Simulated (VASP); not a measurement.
Output of a VASP run:

OSZICAR:
```
       N       E                     dE             d eps       ncg     rms          rms(c)
DAV:   1     0.345042736944E+02    0.34504E+02   -0.61116E+03   440   0.118E+03
DAV:   2    -0.518393332452E+02   -0.86344E+02   -0.81388E+02   663   0.319E+02
DAV:   3    -0.585196064507E+02   -0.66803E+01   -0.65982E+01   719   0.689E+01
DAV:   4    -0.586247647649E+02   -0.10516E+00   -0.10492E+00   720   0.789E+00
DAV:   5    -0.586257645746E+02   -0.99981E-03   -0.99888E-03   665   0.782E-01    0.160E+01
DAV:   6    -0.568960454216E+02    0.17297E+01   -0.19139E+00   695   0.172E+01    0.102E+01
DAV:   7    -0.569746706284E+02   -0.78625E-01   -0.38092E-01   705   0.707E+00    0.316E+00
DAV:   8    -0.571822855410E+02   -0.20761E+00   -0.36408E-01   690   0.740E+00    0.108E+00
DAV:   9    -0.568518836312E+02    0.33040E+00   -0.34011E-01   691   0.605E+00    0.111E+00
DAV:  10    -0.570650164789E+02   -0.21313E+00   -0.88439E-02   690   0.354E+00    0.362E-01
DAV:  11    -0.570192532125E+02    0.45763E-01   -0.66177E-02   696   0.241E+00    0.121E+00
DAV:  12    -0.570712037639E+02   -0.51951E-01   -0.84537E-02   700   0.259E+00    0.110E-01
DAV:  13    -0.570685767431E+02    0.26270E-02   -0.23188E-03   517   0.635E-01    0.153E-01
DAV:  14    -0.570689869872E+02   -0.41024E-03   -0.39690E-04   744   0.209E-01    0.333E-02
DAV:  15    -0.570693291061E+02   -0.34212E-03   -0.16815E-04   565   0.168E-01    0.158E-02
DAV:  16    -0.570693638812E+02   -0.34775E-04   -0.12138E-05   705   0.494E-02    0.146E-02
DAV:  17    -0.570693664992E+02   -0.26180E-05   -0.11448E-05   571   0.455E-02    0.352E-03
DAV:  18    -0.570693714232E+02   -0.49240E-05   -0.15851E-06   512   0.189E-02    0.147E-03
DAV:  19    -0.570693628836E+02    0.85396E-05   -0.52503E-07   503   0.101E-02    0.171E-03
DAV:  20    -0.570693651720E+02   -0.22883E-05   -0.25925E-07   350   0.860E-03    0.772E-04
DAV:  21    -0.570693655508E+02   -0.37886E-06   -0.23501E-08   295   0.353E-03
   1 F= -.57069366E+02 E0= -.57069366E+02  d E =-.570694E+02
```

OUTCAR:
```
------------------------ aborting loop because EDIFF is reached ----------------------------------------
  FORCE on cell =-STRESS in cart. coord.  units (eV):
  Direction    XX          YY          ZZ          XY          YZ          ZX
  --------------------------------------------------------------------------------------
  Total       -0.0070425     -0.0070425     -0.0070425      0.0000000     -0.0000000     -0.0000000
  in kB       -0.2286686     -0.2286686     -0.2286686      0.0000000     -0.0000000     -0.0000000
  external PRESSURE =      -0.2286686 kB  Pullay stress =       0.0000000 kB
  volume of cell :       49.34
      direct lattice vectors                 reciprocal lattice vectors
     0.000000000  2.911169102  2.911169102    -0.171752304  0.171752304  0.171752304
     2.911169102  0.000000000  2.911169102     0.171752304 -0.171752304  0.171752304
     2.911169102  2.911169102  0.000000000     0.171752304  0.171752304 -0.171752304
 POSITION                                       TOTAL-FORCE (eV/Angst)
 -----------------------------------------------------------------------------------
      0.00000      0.00000      0.00000         0.000000      0.000000      0.000000
      2.91117      2.91117      2.91117        -0.000000     -0.000000     -0.000000
 -----------------------------------------------------------------------------------
    total drift:                                0.000000     -0.000000     -0.000000
  FREE ENERGIE OF THE ION-ELECTRON SYSTEM (eV)
  ---------------------------------------------------
  free  energy   TOTEN  =       -57.0693655508 eV

  energy  without entropy=      -57.0693655508  energy(sigma->0) =      -57.06936555

 reached required accuracy - stopping structural energy minimisation
```
(Selected blocks of OUTCAR.)

File POSCAR:
```
EuS
1
   -0.0000000000     2.9111691024     2.9111691024
    2.9111691024     0.0000000000     2.9111691024
    2.9111691024     2.9111691024    -0.0000000000
Eu S
1 1
Direct
  0.0000000000   0.0000000000   0.0000000000
  0.5000000000   0.5000000000   0.5000000000
```

Problem. Write an INCAR and KPOINTS that could have produced this output.

Solution. One answer among several that fit: the input of the run itself, SCAN meta-GGA, plane waves, VASP's PBE PAW potentials (set 64).

### INCAR
```
# general
SYSTEM  = EuS
PREC    = Accurate
ENCUT   = 520   # plane-wave cut-off (eV)
LREAL   = .FALSE.   # projection in real space or not
LASPH   = .TRUE.   # aspherical one-centre terms

# electronic loop
EDIFF   = 1E-6   # SCF stop (eV)
NELM    = 100
ALGO    = Normal
LMAXMIX = 6   # l cut-off of mixed one-centre charges
LMIXTAU = .TRUE.

# smearing
ISMEAR  = 0   # Gaussian
SIGMA   = 0.05   # width (eV)

# functional
METAGGA = SCAN

# ions
IBRION  = 2   # conjugate gradients
NSW     = 60   # most ionic steps
ISIF    = 3   # ions, shape and volume
EDIFFG  = -0.01   # ionic stop

# output
LWAVE   = .FALSE.
LCHARG  = .FALSE.
```

**KPOINTS**
```
kpoints
0
Gamma
 7 7 7
```

POTCAR, in this order: Eu_2 S (PBE.64 set). Program: vasp_std.

The 4f electrons are frozen in the core of the lanthanide potential, so 4f levels, which can set the real gap, and their magnetism are missing.

The compound is EuS in the rock salt structure. It was relaxed first, which changed the volume by -7 %. The start is the result of an earlier pass.
